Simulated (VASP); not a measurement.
OSZICAR of a VASP run on BaTiO3 (cubic perovskite):

File OSZICAR:
```
       N       E                     dE             d eps       ncg     rms          rms(c)
DAV:   1     0.496058744920E+03    0.49606E+03   -0.23984E+04   960   0.211E+03
DAV:   2     0.849389947694E+01   -0.48756E+03   -0.47839E+03  1104   0.535E+02
DAV:   3    -0.486947038980E+02   -0.57189E+02   -0.56084E+02  1400   0.162E+02
DAV:   4    -0.511086529682E+02   -0.24139E+01   -0.24128E+01  1336   0.326E+01
DAV:   5    -0.511727877033E+02   -0.64135E-01   -0.64132E-01  1360   0.419E+00    0.280E+01
DAV:   6    -0.412950647543E+02    0.98777E+01   -0.61074E+01  1360   0.828E+01    0.116E+01
DAV:   7    -0.414002266074E+02   -0.10516E+00   -0.73920E+00  1232   0.210E+01    0.793E+00
DAV:   8    -0.413982601390E+02    0.19665E-02   -0.13673E+00  1312   0.121E+01    0.213E+00
DAV:   9    -0.413590572249E+02    0.39203E-01   -0.26682E-01  1312   0.542E+00    0.844E-01
DAV:  10    -0.413629853964E+02   -0.39282E-02   -0.12920E-01  1232   0.247E+00    0.780E-01
DAV:  11    -0.413548792765E+02    0.81061E-02   -0.57292E-02  1376   0.181E+00    0.146E-01
DAV:  12    -0.413547635761E+02    0.11570E-03   -0.20728E-03  1208   0.484E-01    0.351E-02
DAV:  13    -0.413547743435E+02   -0.10767E-04   -0.24685E-04  1384   0.126E-01    0.218E-02
DAV:  14    -0.413547757470E+02   -0.14035E-05   -0.34913E-05  1344   0.505E-02    0.418E-03
DAV:  15    -0.413547762275E+02   -0.48048E-06   -0.46879E-06  1064   0.231E-02
   1 F= -.30916642E+02 E0= -.30916642E+02  d E =-.309166E+02
```

Q: Which electronic solver shows in the log?

A: It is blocked Davidson (ALGO = Normal, or the opening steps of other solvers). The INCAR had ALGO = Normal.

Q: Can the final energy be trusted as converged?

A: The calculation finished and met its thresholds. It stopped with EDIFF = 1E-6, NELM = 100, NSW = 40 and EDIFFG = -0.02 after 1 ionic step (PBEsol GGA, plane waves, VASP's PBE PAW potentials (set 64)).

The compound is BaTiO3 in the cubic perovskite structure, the ideal cubic form; at ambient pressure the compound distorts at low or room temperature. This run relaxes the cell under an external pressure of 30 GPa, so F in the last line is the enthalpy E + PV, while the last DAV line gives the energy E alone.
